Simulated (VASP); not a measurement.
Computed with PBE GGA, VASP's PBE PAW potentials (set 64) (plane waves; VASP).

VASP ran on this input.

KPOINTS:
```
Regular mesh
0
gamma
3 7 1
```

File POSCAR:
```
Sr(211) slab
1.0
 10.4258731184   0.0000000000   0.0000000000
  0.0000000000   4.2563446135   0.0000000000
  0.0000000000   0.0000000000  24.6800524978
Sr
8
Cart
  8.6882241234   1.0640861534   8.0395764613
  1.7376489950   3.1922584601   9.2682728749
  5.2129365592   1.0640861534  10.4969692885
  8.6882241234   3.1922584601  11.7256657021
  1.7376489950   1.0640861534  12.9543867957
  5.2129365592   3.1922584601  14.1830832093
  8.6882241234   1.0640861534  15.4117796229
  1.7376489950   3.1922584601  16.6404760365
```

**INCAR**
```
ALGO  =  Normal
DIPOL  =  0.5 0.5 0.5
EDIFF  =  1E-5
EDIFFG  =  -0.03
ENCUT  =  400
GGA  =  PE
IBRION  =  2
IDIPOL  =  3
ISIF  =  2
ISMEAR  =  1
LASPH  =  .TRUE.
LCHARG  =  .FALSE.
LDIPOL  =  .TRUE.
LMAXMIX  =  4
LREAL  =  .FALSE.
LWAVE  =  .TRUE.
NELM  =  100
NELMIN  =  4
NSW  =  50
PREC  =  Normal
SIGMA  =  0.1
SYSTEM  =  Sr(211) slab
```

POTCAR, in this order: Sr_sv (PBE.64 set). Program: vasp_std.

Output

**OSZICAR**
```
       N       E                     dE             d eps       ncg     rms          rms(c)
DAV:   1     0.441473855866E+03    0.44147E+03   -0.32038E+04  1144   0.101E+03
DAV:   2     0.438927482489E+02   -0.39758E+03   -0.39106E+03   912   0.255E+02
DAV:   3    -0.745993061704E+01   -0.51353E+02   -0.50832E+02  1056   0.562E+01
DAV:   4    -0.122499403083E+02   -0.47900E+01   -0.47161E+01  1232   0.199E+01
DAV:   5    -0.125928041777E+02   -0.34286E+00   -0.34197E+00  1184   0.429E+00    0.350E+01
DAV:   6    -0.109958334255E+02    0.15970E+01   -0.58506E+00   952   0.647E+00    0.167E+01
DAV:   7    -0.108991172943E+02    0.96716E-01   -0.15330E+00   968   0.323E+00    0.625E+00
DAV:   8    -0.108777405687E+02    0.21377E-01   -0.33649E-01  1040   0.125E+00    0.164E+00
DAV:   9    -0.108800872156E+02   -0.23466E-02   -0.27102E-02  1104   0.407E-01    0.993E-01
DAV:  10    -0.108821860560E+02   -0.20988E-02   -0.57361E-03  1048   0.226E-01    0.313E-01
DAV:  11    -0.108836087940E+02   -0.14227E-02   -0.13089E-03  1072   0.944E-02    0.925E-02
DAV:  12    -0.108844229097E+02   -0.81412E-03   -0.72597E-04   944   0.529E-02    0.652E-02
DAV:  13    -0.108848743191E+02   -0.45141E-03   -0.21266E-04   712   0.310E-02    0.341E-02
DAV:  14    -0.108852119789E+02   -0.33766E-03   -0.23352E-04   808   0.253E-02    0.223E-02
DAV:  15    -0.108853796958E+02   -0.16772E-03   -0.90757E-05   672   0.183E-02    0.113E-02
DAV:  16    -0.108854444083E+02   -0.64712E-04   -0.21967E-05   720   0.894E-03    0.578E-03
DAV:  17    -0.108854845588E+02   -0.40151E-04   -0.84588E-06   640   0.566E-03    0.334E-03
DAV:  18    -0.108855134328E+02   -0.28874E-04   -0.90759E-06   632   0.443E-03    0.189E-03
DAV:  19    -0.108855224764E+02   -0.90436E-05   -0.27663E-06   584   0.265E-03
   1 F= -.10885522E+02 E0= -.10882196E+02  d E =-.108855E+02
       N       E                     dE             d eps       ncg     rms          rms(c)
DAV:   1    -0.108869445388E+02   -0.14311E-02   -0.22913E-01   800   0.199E+00    0.146E-01
DAV:   2    -0.108872783182E+02   -0.33378E-03   -0.47242E-03   832   0.305E-01    0.573E-02
DAV:   3    -0.108873153668E+02   -0.37049E-04   -0.46072E-04  1208   0.596E-02    0.240E-02
DAV:   4    -0.108873201508E+02   -0.47840E-05   -0.71077E-06   600   0.857E-03
   2 F= -.10887320E+02 E0= -.10884078E+02  d E =-.179767E-02
       N       E                     dE             d eps       ncg     rms          rms(c)
DAV:   1    -0.108882590892E+02   -0.94372E-03   -0.20607E+00   768   0.598E+00    0.440E-01
DAV:   2    -0.108912343104E+02   -0.29752E-02   -0.42641E-02   800   0.915E-01    0.176E-01
DAV:   3    -0.108915279304E+02   -0.29362E-03   -0.42150E-03  1192   0.181E-01    0.723E-02
DAV:   4    -0.108915473173E+02   -0.19387E-04   -0.87164E-05   880   0.283E-02    0.488E-02
DAV:   5    -0.108915553188E+02   -0.80015E-05   -0.22327E-05   664   0.162E-02
   3 F= -.10891555E+02 E0= -.10888563E+02  d E =-.603284E-02
       N       E                     dE             d eps       ncg     rms          rms(c)
DAV:   1    -0.108816849270E+02    0.98624E-02   -0.82436E+00   768   0.120E+01    0.875E-01
DAV:   2    -0.108937835241E+02   -0.12099E-01   -0.17173E-01   768   0.184E+00    0.360E-01
DAV:   3    -0.108949473876E+02   -0.11639E-02   -0.17159E-02  1240   0.368E-01    0.145E-01
DAV:   4    -0.108950176783E+02   -0.70291E-04   -0.38041E-04   976   0.642E-02    0.977E-02
DAV:   5    -0.108950436022E+02   -0.25924E-04   -0.10398E-04   976   0.318E-02    0.235E-02
DAV:   6    -0.108950489471E+02   -0.53449E-05   -0.10523E-05   624   0.129E-02
   4 F= -.10895049E+02 E0= -.10892574E+02  d E =-.952647E-02
       N       E                     dE             d eps       ncg     rms          rms(c)
DAV:   1    -0.108952876470E+02   -0.24404E-03   -0.60172E-01   768   0.286E+00    0.187E-01
DAV:   2    -0.108962874803E+02   -0.99983E-03   -0.12780E-02   784   0.439E-01    0.842E-02
DAV:   3    -0.108963806504E+02   -0.93170E-04   -0.11859E-03  1192   0.851E-02    0.340E-02
DAV:   4    -0.108963868742E+02   -0.62237E-05   -0.16519E-05   648   0.111E-02
   5 F= -.10896387E+02 E0= -.10893984E+02  d E =-.133793E-02
       N       E                     dE             d eps       ncg     rms          rms(c)
DAV:   1    -0.108894421556E+02    0.69385E-02   -0.54110E+00   768   0.858E+00    0.556E-01
DAV:   2    -0.108985369384E+02   -0.90948E-02   -0.11592E-01   784   0.132E+00    0.255E-01
DAV:   3    -0.108993717920E+02   -0.83485E-03   -0.10730E-02  1256   0.258E-01    0.107E-01
DAV:   4    -0.108994154776E+02   -0.43686E-04   -0.16991E-04   864   0.384E-02    0.670E-02
DAV:   5    -0.108994338201E+02   -0.18342E-04   -0.56950E-05   768   0.252E-02    0.171E-02
DAV:   6    -0.108994385346E+02   -0.47145E-05   -0.56745E-06   576   0.992E-03
   6 F= -.10899439E+02 E0= -.10897267E+02  d E =-.438959E-02
```

OUTCAR:
```
------------------------ aborting loop because EDIFF is reached ----------------------------------------
  FORCE on cell =-STRESS in cart. coord.  units (eV):
  Direction    XX          YY          ZZ          XY          YZ          ZX
  --------------------------------------------------------------------------------------
  Total       -0.2464811     -0.3147034     -0.2796645      0.0000000      0.0000000      0.3624014
  in kB       -0.3605777     -0.4603803     -0.4091218      0.0000000      0.0000000      0.5301579
  external PRESSURE =      -0.4100266 kB  Pullay stress =       0.0000000 kB
  volume of cell :     1095.20
      direct lattice vectors                 reciprocal lattice vectors
    10.425873118  0.000000000  0.000000000     0.095915228  0.000000000  0.000000000
     0.000000000  4.256344613  0.000000000     0.000000000  0.234943382  0.000000000
     0.000000000  0.000000000 24.680052498     0.000000000  0.000000000  0.040518552
 POSITION                                       TOTAL-FORCE (eV/Angst)
 -----------------------------------------------------------------------------------
      8.63570      1.06409      8.10211        -0.022693      0.000000      0.009831
      1.69978      3.19226      9.27898        -0.010745      0.000000      0.012024
      5.23467      1.06409     10.50878        -0.026605      0.000000      0.006483
      8.68453      3.19226     11.71035        -0.008537      0.000000      0.022302
      1.74135      1.06409     12.96970         0.008537      0.000000     -0.022302
      5.19120      3.19226     14.17127         0.026605      0.000000     -0.006483
      8.72609      1.06409     15.40107         0.010745     -0.000000     -0.012024
      1.79018      3.19226     16.57794         0.022693     -0.000000     -0.009831
 -----------------------------------------------------------------------------------
    total drift:                                0.000000      0.000000      0.000000
  FREE ENERGIE OF THE ION-ELECTRON SYSTEM (eV)
  ---------------------------------------------------
  free  energy   TOTEN  =       -10.8994385346 eV

  energy  without entropy=      -10.8929252562  energy(sigma->0) =      -10.89726744

 reached required accuracy - stopping structural energy minimisation
```
(Selected blocks of OUTCAR.)

### CONTCAR
```
Sr(211) slab
   1.00000000000000
    10.4258731184000002    0.0000000000000000    0.0000000000000000
     0.0000000000000000    4.2563446134999996    0.0000000000000000
     0.0000000000000000    0.0000000000000000   24.6800524977999984
  Sr
     8
Direct
     0.8282946860072969    0.2500000000000000    0.3282857101186868
     0.1630346734312590    0.7500000000000000    0.3759708478255098
     0.5020850352884219    0.2500000000000000    0.4258006184943913
     0.8329783578254180    0.7500000000000000    0.4744864877104219
     0.1670216421745822    0.2500000000000000    0.5255135122895782
     0.4979149647115781    0.7500000000000000    0.5741993815056087
     0.8369653265687409    0.2500000000000000    0.6240291521744901
     0.1717053139927030    0.7500000000000000    0.6717142898813130
```

The cell is a thin slab with vacuum, built from Sr (fcc): (211) face.
